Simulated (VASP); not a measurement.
Input:

```xyz
2
Lattice="0.0000 2.7436 2.7436 2.7436 0.0000 2.7436 2.7436 2.7436 0.0000" Properties=species:S:1:pos:R:3 pbc="T T T"
Sn     0.0000     0.0000     0.0000
Te     2.7436     2.7436     2.7436
```

Computed with LDA (Ceperley-Alder, Perdew-Zunger), VASP's LDA PAW potentials (set 64) (plane waves; VASP 6.6.1). Settings: 500 eV cut-off, 12×12×12 Γ-centred mesh, first-order Methfessel-Paxton smearing of 0.10 eV, potentials Sn_d Te.

Question: The ions, cell shape and volume at an external pressure of 45.0 GPa are relaxed. What does this cell relax into?

Answer: 
```xyz
2
Lattice="0.0000 2.7424 2.7424 2.7424 0.0000 2.7424 2.7424 2.7424 0.0000" Properties=species:S:1:pos:R:3 pbc="T T T"
Sn     0.0000     0.0000     0.0000
Te     2.7424     2.7424     2.7424
```
Space group Fm-3m (225), at a tolerance of 0.03 Å.

The compound is SnTe in the rock salt structure, which distorts at low temperature. This run relaxes it under an external pressure of 45 GPa, from a cell already close to equilibrium there. Rock salt is hypothetical at this pressure, where real SnTe takes the CsCl structure. Symmetry was kept, so distortions that lower it aren't found.
